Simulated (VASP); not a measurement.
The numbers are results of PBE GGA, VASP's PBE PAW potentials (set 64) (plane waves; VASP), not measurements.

VASP input:

### INCAR
```
ALGO = Normal
EDIFF = 1E-6
ENCUT = 250
GGA = PE
ISIF = 2
ISMEAR = 1
ISPIN = 2
LASPH = .TRUE.
LCHARG = .FALSE.
LMAXMIX = 4
LORBIT = 10
LREAL = .FALSE.
LWAVE = .FALSE.
MAGMOM = 2*3.6 2*0.0
NELM = 100
PREC = Accurate
SIGMA = 0.1
SYSTEM = MnSb
```

File POSCAR:
```
MnSb
1
    2.0650000000    -3.5766850000     0.0000000000
    2.0650000000     3.5766850000     0.0000000000
    0.0000000000     0.0000000000     5.7900000000
Mn Sb
2 2
Direct
  0.0000000000   0.0000000000   0.5000000000
  0.0000000000   0.0000000000   0.0000000000
  0.3333330000   0.6666670000   0.2500000000
  0.6666670000   0.3333330000   0.7500000000
```

File KPOINTS:
```
kpoints
0
Gamma
 8 8 5
```

POTCAR, in this order: Mn_pv Sb (PBE.64 set). Program: vasp_std.

What VASP printed:

OUTCAR:
```
 ion  position               nearest neighbor table
   1  0.000  0.000  0.500-   3 2.79   4 2.79   4 2.79   3 2.79   4 2.79   3 2.79   2 2.90   2 2.90
  LATTYP: Found a hexagonal cell.
 ALAT       =     4.1300000713
 C/A-ratio  =     1.4019370218
 Subroutine PRICEL returns:
 Original cell was already a primitive cell.
 Subroutine GETGRP returns: Found 24 space group operations
The static configuration has the point symmetry D_3d.
 The point group associated with its full space group is D_6h.
The dynamic configuration has the point symmetry D_3d.
The overall configuration has the point symmetry D_3d.
 Subroutine INISYM returns: Found 24 space group operations
 Subroutine IBZKPT returns following result:
 Found     30 irreducible k-points:

 Following reciprocal coordinates:
            Coordinates               Weight
  0.000000  0.000000  0.000000      1.000000
  0.125000  0.000000  0.000000      6.000000
  0.250000  0.000000  0.000000      6.000000
  0.375000  0.000000  0.000000      6.000000
  0.500000  0.000000  0.000000      3.000000
  0.125000  0.125000  0.000000      6.000000
  0.250000  0.125000  0.000000     12.000000
  0.375000  0.125000  0.000000     12.000000
  0.250000  0.250000  0.000000      6.000000
  0.375000  0.250000  0.000000      6.000000
  0.000000  0.000000  0.200000      2.000000
  0.125000  0.000000  0.200000     12.000000
  0.250000  0.000000  0.200000     12.000000
  0.375000  0.000000  0.200000     12.000000
  0.500000  0.000000  0.200000      6.000000
  0.125000  0.125000  0.200000     12.000000
  0.250000  0.125000  0.200000     24.000000
  0.375000  0.125000  0.200000     24.000000
  0.250000  0.250000  0.200000     12.000000
  0.375000  0.250000  0.200000     12.000000
  0.000000  0.000000  0.400000      2.000000
  0.125000  0.000000  0.400000     12.000000
  0.250000  0.000000  0.400000     12.000000
  0.375000  0.000000  0.400000     12.000000
  0.500000  0.000000  0.400000      6.000000
  0.125000  0.125000  0.400000     12.000000
  0.250000  0.125000  0.400000     24.000000
  0.375000  0.125000  0.400000     24.000000
  0.250000  0.250000  0.400000     12.000000
  0.375000  0.250000  0.400000     12.000000
   k-points           NKPTS =     30   k-points in BZ     NKDIM =     30   number of bands    NBANDS=     26
   number of dos      NEDOS =    301   number of ions     NIONS =      4
   total plane-waves  NPLWV =  17280
   dimension x,y,z NGX =    24 NGY =   24 NGZ =   30
   dimension x,y,z NGXF=    48 NGYF=   48 NGZF=   60
   ions per type =               2   2
   PREC   = accura    normal or accurate (medium, high low for compatibility)
   ISTART =      0    job   : 0-new  1-cont  2-samecut
   ICHARG =      2    charge: 1-file 2-atom 10-const
   ISPIN  =      2    spin polarized calculation?
   LNONCOLLINEAR =      F non collinear calculations
   LSORBIT =      F    spin-orbit coupling
   INIWAV =      1    electr: 0-lowe 1-rand  2-diag
   ENCUT  =  250.0 eV  18.37 Ry    4.29 a.u.   5.32  5.32  7.46*2*pi/ulx,y,z
   NELM   =    100;   NELMIN=  2; NELMDL= -5     # of ELM steps
   EDIFF  = 0.1E-05   stopping-criterion for ELM
   LREAL  =      F    real-space projection
   NLSPLINE    = F    spline interpolate recip. space projectors
   LMAXMIX     =    4 max onsite mixed and CHGCAR
   VOSKOWN=      0    Vosko Wilk Nusair interpolation
   EDIFFG = 0.1E-04   stopping-criterion for IOM
   NSW    =      0    number of steps for IOM
   NBLOCK =      1;   KBLOCK =      1    inner block; outer block
   IBRION =     -1    ionic relax: 0-MD 1-quasi-New 2-CG
   NFREE  =      0    steps in history (QN), initial steepest desc. (CG)
   ISIF   =      2    stress and relaxation
   ISYM   =      2    0-nonsym 1-usesym 2-fastsym
...
```

File OSZICAR:
```
       N       E                     dE             d eps       ncg     rms          rms(c)
DAV:   1     0.199248610423E+03    0.19925E+03   -0.13636E+04  3704   0.812E+02
DAV:   2    -0.180681324265E+02   -0.21732E+03   -0.20902E+03  3302   0.281E+02
DAV:   3    -0.279759459873E+02   -0.99078E+01   -0.96814E+01  3660   0.657E+01
DAV:   4    -0.281433168772E+02   -0.16737E+00   -0.16691E+00  3436   0.833E+00
DAV:   5    -0.281461083463E+02   -0.27915E-02   -0.27910E-02  3550   0.122E+00    0.147E+01
DAV:   6    -0.294620249179E+02   -0.13159E+01   -0.32631E+01  3348   0.530E+01    0.200E+01
DAV:   7    -0.260613641367E+02    0.34007E+01   -0.13070E+01  3258   0.367E+01    0.603E+00
DAV:   8    -0.261914225894E+02   -0.13006E+00   -0.71937E-01  3292   0.435E+00    0.273E+00
DAV:   9    -0.261837486072E+02    0.76740E-02   -0.17275E-01  3302   0.329E+00    0.120E+00
DAV:  10    -0.261881160774E+02   -0.43675E-02   -0.13511E-02  3334   0.669E-01    0.736E-01
DAV:  11    -0.261891254120E+02   -0.10093E-02   -0.15182E-03  3590   0.305E-01    0.375E-01
DAV:  12    -0.261895684625E+02   -0.44305E-03   -0.15399E-03  3530   0.324E-01    0.131E-01
DAV:  13    -0.261895823176E+02   -0.13855E-04   -0.16118E-04  3342   0.850E-02    0.804E-02
DAV:  14    -0.261895963119E+02   -0.13994E-04   -0.53560E-05  3340   0.512E-02    0.345E-02
DAV:  15    -0.261895962958E+02    0.16173E-07   -0.29054E-06  3058   0.160E-02
   1 F= -.26189596E+02 E0= -.26189538E+02  d E =-.173472E-03  mag=     6.6994
```

File OUTCAR:
```
------------------------ aborting loop because EDIFF is reached ----------------------------------------
  FORCE on cell =-STRESS in cart. coord.  units (eV):
  Direction    XX          YY          ZZ          XY          YZ          ZX
  --------------------------------------------------------------------------------------
  Total       -5.3697638     -5.3697641     -6.3476912      0.0000000      0.0000000      0.0000000
  in kB     -100.5903820   -100.5903867   -118.9096397      0.0000000      0.0000000      0.0000000
  external PRESSURE =    -106.6968028 kB  Pullay stress =       0.0000000 kB
  volume of cell :       85.53
      direct lattice vectors                 reciprocal lattice vectors
     2.065000000 -3.576685000  0.000000000     0.242130751 -0.139794251  0.000000000
     2.065000000  3.576685000  0.000000000     0.242130751  0.139794251  0.000000000
     0.000000000  0.000000000  5.790000000     0.000000000  0.000000000  0.172711572
 POSITION                                       TOTAL-FORCE (eV/Angst)
 -----------------------------------------------------------------------------------
      0.00000      0.00000      2.89500         0.000000      0.000000     -0.000000
      0.00000      0.00000      0.00000         0.000000      0.000000     -0.000000
      2.06500      1.19223      1.44750         0.000000     -0.000000      0.000000
      2.06500     -1.19223      4.34250        -0.000000      0.000000     -0.000000
 -----------------------------------------------------------------------------------
    total drift:                               -0.000000     -0.000000     -0.000000
  FREE ENERGIE OF THE ION-ELECTRON SYSTEM (eV)
  ---------------------------------------------------
  free  energy   TOTEN  =       -26.1895962958 eV

  energy  without entropy=      -26.1894228240  energy(sigma->0) =      -26.18953847

 total charge

# of ion       s       p       d       tot
------------------------------------------
    1        0.273   6.223   5.056  11.552
    2        0.273   6.223   5.056  11.552
    3        1.142   1.268   0.041   2.452
    4        1.142   1.268   0.041   2.452
--------------------------------------------------
tot          2.831  14.983  10.194  28.008

 magnetization (x)

# of ion       s       p       d       tot
------------------------------------------
    1        0.037   0.027   3.338   3.403
    2        0.037   0.027   3.338   3.403
    3        0.012  -0.144   0.006  -0.126
    4        0.012  -0.144   0.006  -0.126
--------------------------------------------------
tot          0.098  -0.234   6.689   6.553
```
(Selected blocks of OUTCAR.)

At this cut-off the stress carries a Pulay error, which pulls relaxed volumes low. The moments were started parallel, and other spin orders were not tried in this run.

The compound is MnSb in the NiAs type structure. The cell was not relaxed at this level. The run is one of a series of settings (ENCUT = 250 against the base run), some of them coarse on purpose.
